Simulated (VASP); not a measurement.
# TeOs (P4/mmm) in VASP: further runs

One crystal, TeOs, is run at these levels: PBE; tasks: single point, relaxation of cell and atoms.

All numbers are computed with VASP 6.6.1; they aren't measurements. Logs are shortened: lines on timing, memory, paths and dates and some standing lists are left out, and cuts for length are marked.

## Step 1: The cell of the first run

It takes space group P4/mmm (No. 123, tetragonal). The conventional cell has a = 3.218 Å, b = 3.218 Å, c = 3.551 Å, α = 90.00°, β = 90.00°, γ = 90.00°. Te (site symmetry 4/mmm) is surrounded by 8 Os at 2.89 Å and 4 Te at 3.22 Å. Around Os (site symmetry 4/mmm) lie 8 Te at 2.89 Å and 4 Os at 3.22 Å.

The cell was built by a generator and needn't be a form met in nature.

## Step 2: Single point, PBE (species swapped into the VRu type (P4/mmm, No. 123))

Contents of INCAR:

```
ALGO     = Normal         # electronic algorithm
EDIFF    = 1E-6           # SCF threshold, eV
ENCUT    = 520            # plane-wave cutoff, eV
GGA      = PE             # functional
ISIF     = 2              # what is computed and relaxed
ISMEAR   = 0              # smearing method
LASPH    = T              # aspherical terms in the spheres
LCHARG   = F              # write CHGCAR
LREAL    = F              # projectors in reciprocal space
LWAVE    = F              # write WAVECAR
NBANDS   = 14             # bands
NELM     = 100            # most SCF steps
PREC     = Accurate       # precision mode
SIGMA    = 0.1            # smearing width, eV
```

Contents of KPOINTS:

```
k-points
0
Gamma
  6 6 6
```

Contents of POSCAR:

```
TeOs
1.0
    3.2181583306      0.0000000000      0.0000000000
    0.0000000000      3.2181583306      0.0000000000
    0.0000000000      0.0000000000      3.5514797152
Te Os
1 1
Direct
    0.5000000000      0.5000000000      0.5000000000
    0.0000000000      0.0000000000      0.0000000000
```

Potentials or basis: VASP PAW PBE potentials, release 64 (Te, Os).

Command:

```console
cat potpaw_PBE.64/Te/POTCAR potpaw_PBE.64/Os/POTCAR > POTCAR
mpirun -np 1 vasp_std > vasp.out
```

OUTCAR:

```text
EDIFF = 1E-6
   ENCUT = 520
   GGA = PE
   ISIF = 2
   ISMEAR = 0
   LASPH = T
   LREAL = F
   NELM = 100
   PREC = Accurate

 ion  position               nearest neighbor table
   1  0.500  0.500  0.500-   2 2.89   2 2.89   2 2.89   2 2.89   2 2.89   2 2.89   2 2.89   2 2.89

   2  0.000  0.000  0.000-   1 2.89   1 2.89   1 2.89   1 2.89   1 2.89   1 2.89   1 2.89   1 2.89

  LATTYP: Found a simple tetragonal cell.
 ALAT       =     3.2181583306
 C/A-ratio  =     1.1035751975

  Lattice vectors:

 A1 = (   3.2181583306,   0.0000000000,   0.0000000000)
 A2 = (   0.0000000000,   3.2181583306,   0.0000000000)
 A3 = (   0.0000000000,   0.0000000000,   3.5514797152)

Analysis of symmetry for initial positions (statically):
=====================================================================
 Subroutine PRICEL returns:
 Original cell was already a primitive cell.

 Routine SETGRP: Setting up the symmetry group for a
 simple tetragonal supercell.

 Subroutine GETGRP returns: Found 16 space group operations
 (whereof 16 operations were pure point group operations)
 out of a pool of 16 trial point group operations.

The static configuration has the point symmetry D_4h.

Analysis of symmetry for dynamics (positions and initial velocities):
=====================================================================
 Subroutine PRICEL returns:
 Original cell was already a primitive cell.

 Routine SETGRP: Setting up the symmetry group for a
 simple tetragonal supercell.

 Subroutine GETGRP returns: Found 16 space group operations
 (whereof 16 operations were pure point group operations)
 out of a pool of 16 trial point group operations.

The dynamic configuration has the point symmetry D_4h.

 Subroutine INISYM returns: Found 16 space group operations
 (whereof 16 operations are pure point group operations),
 and found     1 'primitive' translations

----------------------------------------------------------------------------------------

                                     Primitive cell

  volume of cell :      36.7811

  direct lattice vectors                    reciprocal lattice vectors
     3.218158331  0.000000000  0.000000000     0.310736731  0.000000000  0.000000000
     0.000000000  3.218158331  0.000000000     0.000000000  0.310736731  0.000000000
     0.000000000  0.000000000  3.551479715     0.000000000  0.000000000  0.281572775

  length of vectors
     3.218158331  3.218158331  3.551479715     0.310736731  0.310736731  0.281572775

  position of ions in fractional coordinates (direct lattice)
     0.500000000  0.500000000  0.500000000
     0.000000000  0.000000000  0.000000000

  ion indices of the primitive-cell ions
   primitive index   ion index
                 1           1
                 2           2

----------------------------------------------------------------------------------------

 KPOINTS: k-points

Automatic generation of k-mesh.
 Grid dimensions read from file:
 generate k-points for:    6    6    6

 Generating k-lattice:

  Cartesian coordinates                     Fractional coordinates (reciprocal lattice)
     0.051789455  0.000000000  0.000000000     0.166666667  0.000000000  0.000000000
     0.000000000  0.051789455  0.000000000     0.000000000  0.166666667  0.000000000
     0.000000000  0.000000000  0.046928796     0.000000000  0.000000000  0.166666667

  Length of vectors
     0.051789455  0.051789455  0.046928796

  Shift w.r.t. Gamma in fractional coordinates (k-lattice)
     0.000000000  0.000000000  0.000000000

 Subroutine IBZKPT returns following result:
 ===========================================

 Found     40 irreducible k-points:

 Following reciprocal coordinates:
            Coordinates               Weight
  0.000000  0.000000  0.000000      1.000000
  0.166667  0.000000  0.000000      4.000000
  0.333333  0.000000  0.000000      4.000000
  0.500000  0.000000  0.000000      2.000000
  0.166667  0.166667  0.000000      4.000000
  0.333333  0.166667  0.000000      8.000000
[... 16 lines left out ...]
  0.333333  0.000000  0.333333      8.000000
  0.500000  0.000000  0.333333      4.000000
 [... further k-points ...]
   k-points           NKPTS =     40   k-points in BZ     NKDIM =     40   number of bands    NBANDS=     14
   number of dos      NEDOS =    301   number of ions     NIONS =      2
   total plane-waves  NPLWV =  16128
   dimension x,y,z NGX =    24 NGY =   24 NGZ =   28
   dimension x,y,z NGXF=    48 NGYF=   48 NGZF=   56
   ions per type =               1   1
   NGX,Y,Z   is equivalent  to a cutoff of  12.40, 12.40, 13.11 a.u.
   NGXF,Y,Z  is equivalent  to a cutoff of  24.80, 24.80, 26.21 a.u.
 SYSTEM =  unknown system
   PREC   = accura    normal or accurate (medium, high low for compatibility)
   ISTART =      0    job   : 0-new  1-cont  2-samecut
   ICHARG =      2    charge: 1-file 2-atom 10-const
   ISPIN  =      1    spin polarized calculation?
   LNONCOLLINEAR =      F non collinear calculations
   LSORBIT =      F    spin-orbit coupling
   LASPH  =      T    aspherical Exc in radial PAW
   ENCUT  =  520.0 eV  38.22 Ry    6.18 a.u.   5.98  5.98  6.60*2*pi/ulx,y,z
   NELM   =    100;   NELMIN=  2; NELMDL= -5     # of ELM steps
   EDIFF  = 0.1E-05   stopping-criterion for ELM
   LREAL  =      F    real-space projection
   EDIFFG = 0.1E-04   stopping-criterion for IOM
   NSW    =      0    number of steps for IOM
   IBRION =     -1    ionic relax: 0-MD 1-quasi-New 2-CG
   NFREE  =      0    steps in history (QN), initial steepest desc. (CG)
   ISIF   =      2    stress and relaxation
   ISYM   =      2    0-nonsym 1-usesym 2-fastsym
   POTIM  = 0.5000    time-step for ionic-motion
   TEBEG  =    0.0;   TEEND  =   0.0 temperature during run
   PSTRESS=    0.0 pullay stress
   NELECT =      14.0000    total number of electrons
   NUPDOWN=      -1.0000    fix difference up-down
   EMIN   =  10.00;   EMAX   =-10.00  energy-range for DOS
   EFERMI =   0.00;   METHOD = LEGACY
   ISMEAR =     0;   SIGMA  =   0.10  broadening in eV -4-tet -1-fermi 0-gaus
   EFERMI_NEDOS =   21; number of points for ismear=-14 and -15
   IALGO  =     38    algorithm
   IMIX   =      4    mixing-type and parameters
     AMIX     =   0.40;   BMIX     =  1.00
     AMIX_MAG =   1.60;   BMIX_MAG =  1.00
  volume/ion in A,a.u.               =      18.39       124.11
  Fermi-wavevector in a.u.,A,eV,Ry     =   1.186432  2.242031 19.151840  1.407621
  Thomas-Fermi vector in A             =   2.322605
   LORBIT       =      0    0 simple, 1 ext, 2 COOP (PROOUT), +10 PAW based schemes
   GGA     = PE    functional components
   LHFCALC =     F    Hartree Fock is set to
   AEXX    =    0.0000 exact exchange contribution
   IVDW    =     0    specifies the selected vdW correction
   LEPSILON=     F    determine dielectric tensor
   LRPA    =     F    only Hartree local field effects (RPA)
 non-spin polarized calculation
 Gauss-broadening in eV      SIGMA  =   0.10
  energy-cutoff  :      520.00
  volume of cell :       36.78
 maximum number of plane-waves:      1024
 NGX is ok and might be reduce to    24
   NGX = 11   NGY = 11   NGZ = 13

 number of electron      14.0000000 magnetization

 Free energy of the ion-electron system (eV)
  ---------------------------------------------------
  ext. energy  EPLUGINS =         0.00000000
  ---------------------------------------------------
  free energy    TOTEN  =       -12.47560625 eV

  energy without entropy =      -12.46740384  energy(sigma->0) =      -12.47150504

 E-fermi :  10.6927     XC(G=0): -12.2940

 val. band max:       10.6862896800   @ k =   0.1667   0.1667   0.1667
 cond. band min:      10.7036051239   @ k =   0.5000   0.0000   0.5000
 fundamental gap:      0.0173154440
 Fermi energy:        10.6926581521

 k-point     1 :       0.0000    0.0000    0.0000
  band No.  band energies     occupation
      1      -4.6713      2.00000
      2       6.6498      2.00000
      3       6.7197      2.00000
      4       8.1183      2.00000
      5       9.6822      2.00000
      6       9.6822      2.00000
      7      10.1357      2.00000
      8      10.1406      2.00000
      9      10.1406      2.00000
     10      12.6019      0.00000
     11      18.2816      0.00000
     12      18.9986      0.00000
     13      23.0400      0.00000
     14      24.4520      0.00000

 k-point     2 :       0.1667    0.0000    0.0000
  band No.  band energies     occupation
      1      -4.2711      2.00000
      2       5.8925      2.00000
      3       6.8329      2.00000
      4       7.2973      2.00000
      5       8.7764      2.00000
      6       8.9775      2.00000
      7       9.7170      2.00000
      8      10.8497      0.02637
      9      11.7947      0.00000
     10      14.1210      0.00000
     11      17.8778      0.00000
     12      20.2745      0.00000
     13      21.9521      0.00000
     14      23.6606      0.00000

 k-point     3 :       0.3333    0.0000    0.0000
  band No.  band energies     occupation
      1      -3.1857      2.00000
      2       3.1712      2.00000
      3       6.4264      2.00000
      4       7.1828      2.00000
      5       7.8498      2.00000
      6       9.7881      2.00000
      7      10.1324      2.00000
      8      12.8647      0.00000
      9      13.6663      0.00000
     10      14.8978      0.00000
     11      16.5608      0.00000
     12      18.7505      0.00000
     13      19.9624      0.00000
     14      20.4815      0.00000
[... 324 lines left out ...]
 k-point    23 :       0.3333    0.0000    0.3333
  band No.  band energies     occupation
      1      -2.5207      2.00000
      2       3.6375      2.00000
      3       4.8147      2.00000
      4       7.4621      2.00000
      5       8.3411      2.00000
      6       9.1382      2.00000
      7      10.4031      1.99996
      8      10.8574      0.01979
      9      13.4764      0.00000
     10      13.5607      0.00000
     11      18.0889      0.00000
     12      21.0239      0.00000
     13      21.1215      0.00000
     14      21.1892      0.00000

 k-point    24 :       0.5000    0.0000    0.3333
  band No.  band energies     occupation
      1      -1.9867      2.00000
      2       3.0481      2.00000
      3       5.1409      2.00000
      4       7.0412      2.00000
      5       8.3719      2.00000
      6       9.2191      2.00000
      7      10.7770      0.23294
      8      11.1393      0.00000
      9      12.3086      0.00000
     10      13.1009      0.00000
     11      18.3913      0.00000
     12      20.3314      0.00000
     13      20.7464      0.00000
     14      21.4733      0.00000

 [... further k-points ...]
[... 5 lines left out ...]
  --------------------------------------------------------------------------------------
  -------------------------------------------------------------------------------------
  Total        0.0134577      0.0134577      0.0218322      0.0000000      0.0000000      0.0000000
  in kB        0.5862139      0.5862139      0.9510059      0.0000000      0.0000000      0.0000000
  external PRESSURE =       0.7078112 kB  Pullay stress =       0.0000000 kB

 VOLUME and BASIS-vectors are now :
 -----------------------------------------------------------------------------
  energy-cutoff  :      520.00
  volume of cell :       36.78
      direct lattice vectors                 reciprocal lattice vectors
     3.218158331  0.000000000  0.000000000     0.310736731  0.000000000  0.000000000
     0.000000000  3.218158331  0.000000000     0.000000000  0.310736731  0.000000000
     0.000000000  0.000000000  3.551479715     0.000000000  0.000000000  0.281572775

 POSITION                                       TOTAL-FORCE (eV/Angst)
 -----------------------------------------------------------------------------------
      1.60908      1.60908      1.77574         0.000000      0.000000      0.000000
      0.00000      0.00000      0.00000         0.000000      0.000000      0.000000
 -----------------------------------------------------------------------------------
    total drift:                               -0.000000      0.000000      0.000000

  FREE ENERGIE OF THE ION-ELECTRON SYSTEM (eV)
  ---------------------------------------------------
  free  energy   TOTEN  =       -12.4756062484 eV

  energy  without entropy=      -12.4674038401  energy(sigma->0) =      -12.47150504
```

Wall time 9 s (1 thread of AMD EPYC 9R45 (Zen 5), shared host); peak memory 0.13 GiB.

Results:

```
Free energy            : -12.4756 eV
Pressure               : 0.1 GPa
Band gap on the k mesh : none (metal or under the smearing width)
```

Levels at points of the mesh, in eV from the Fermi level:
| k point | band 3 | band 4 | band 5 | band 6 | band 7 | band 8 | band 9 | band 10 | band 11 | band 12 |
| --- | --- | --- | --- | --- | --- | --- | --- | --- | --- | --- |
| (0.00, 0.00, 0.00) | -3.97 | -2.57 | -1.01 | -1.01 | -0.56 | -0.55 | -0.55 | 1.91 | 7.59 | 8.31 |
| (0.50, 0.00, 0.00) | -4.59 | -3.32 | -3.17 | -0.87 | 0.69 | 4.02 | 4.12 | 4.26 | 5.75 | 6.19 |
| (0.50, 0.50, 0.00) | -6.11 | -3.98 | -2.49 | -2.49 | -0.73 | 0.32 | 0.68 | 2.25 | 7.62 | 7.62 |
| (0.00, 0.00, 0.50) | -3.61 | -3.37 | -3.37 | -0.61 | -0.53 | 4.35 | 4.35 | 5.01 | 5.94 | 7.83 |
| (0.50, 0.00, 0.50) | -5.88 | -4.48 | -1.90 | -1.65 | -0.11 | 0.01 | 1.43 | 1.70 | 8.87 | 9.16 |
| (0.50, 0.50, 0.50) | -7.24 | -6.90 | 0.05 | 0.72 | 1.08 | 1.30 | 1.30 | 2.96 | 2.96 | 3.56 |

Spin-orbit coupling is left out, which matters for the levels of Os, Te.

## Step 3: Relaxation of cell and atoms, PBE (species swapped into the VRu type (P4/mmm, No. 123))

Contents of INCAR:

```
SYSTEM = TeOs
  ALGO = Fast
  EDIFF = 1E-7
  EDIFFG = -0.04
  ENCUT = 600
  GGA = PE
  IBRION = 2
  ISIF = 3
  ISMEAR = 0
  LASPH = .TRUE.
  LCHARG = .FALSE.
  LREAL = .FALSE.
  LWAVE = .FALSE.
  NELM = 100
  NSW = 90
  PREC = Accurate
  SIGMA = 0.1
```

Contents of KPOINTS:

```
k-points
0
G
  6 6 6
  0 0 0
```

Contents of POSCAR:

```
TeOs
1.0
    3.2814866133      0.0000000000      0.0000000000
    0.0000000000      3.2814866133      0.0000000000
    0.0000000000      0.0000000000      3.4294246616
Te Os
1 1
Direct
    0.5000000000      0.5000000000      0.5000000000
    0.0000000000      0.0000000000      0.0000000000
```

Potentials or basis: VASP PAW PBE potentials, release 64 (Te, Os).

Command:

```console
cat potpaw_PBE.64/Te/POTCAR potpaw_PBE.64/Os/POTCAR > POTCAR
mpirun -np 1 vasp_std > vasp.out
```

Wall time 86 s (1 thread of AMD EPYC 9R45 (Zen 5), shared host); peak memory 0.16 GiB.

Results (log left out):

```
Free energy                            : -12.4760 eV
Relaxed volume                         : 18.40 Å³/atom
Relaxed cell                           : a = 3.219 Å, b = 3.219 Å, c = 3.551 Å, α = 90.00°, β = 90.00°, γ = 90.00°
Space group after relaxing (to 0.05 Å) : P4/mmm (No. 123)
Energy gained by relaxing              : 2.9 meV/atom
Ionic steps                            : 13
Pressure after relaxing                : 0.0 GPa
Band gap on the k mesh                 : none (metal or under the smearing width)
```

Step by step:
```csv
step,energy change (eV),largest force (eV/Å),pressure (GPa),volume (Å³)
1,0.0000,0.0000,-0.21,36.93
2,-0.0005,0.0000,0.35,36.80
3,-0.0005,0.0000,0.69,36.72
4,-0.0007,0.0000,0.69,36.72
5,-0.0013,0.0000,0.68,36.72
6,-0.0024,0.0000,0.65,36.72
7,-0.0045,0.0000,0.63,36.70
8,-0.0026,0.0000,0.59,36.64
9,-0.0053,0.0000,0.61,36.69
10,-0.0054,0.0000,0.59,36.67
11,-0.0055,0.0000,0.59,36.68
12,-0.0056,0.0000,-0.38,36.88
13,-0.0057,0.0000,0.03,36.80
```

Final structure:
```
Te Os
1.0
     3.21913    0.00000    0.00000
     0.00000    3.21913    0.00000
     0.00000    0.00000    3.55135
Te Os
1 1
Direct
  0.50000 0.50000 0.50000
  0.00000 0.00000 0.00000
```

Levels at points of the mesh, in eV from the Fermi level:
```
           k point  band 3  band 4  band 5  band 6  band 7  band 8  band 9  band 10  band 11
(0.00, 0.00, 0.00)   -3.97   -2.57   -1.01   -1.01   -0.56   -0.56   -0.56     1.90     7.59
(0.50, 0.00, 0.00)   -4.58   -3.32   -3.17   -0.87    0.69    4.01    4.13     4.26     6.19
(0.50, 0.50, 0.00)   -6.11   -3.98   -2.49   -2.49   -0.72    0.32    0.68     2.24     7.62
(0.00, 0.00, 0.50)   -3.60   -3.37   -3.37   -0.61   -0.53    4.35    4.35     5.01     5.94
(0.50, 0.00, 0.50)   -5.88   -4.48   -1.89   -1.65   -0.11    0.01    1.43     1.70     8.86
(0.50, 0.50, 0.50)   -7.23   -6.89    0.05    0.72    1.08    1.30    1.30     2.95     2.95
```

The run has no spin-orbit coupling, so splittings on Os, Te are missing.
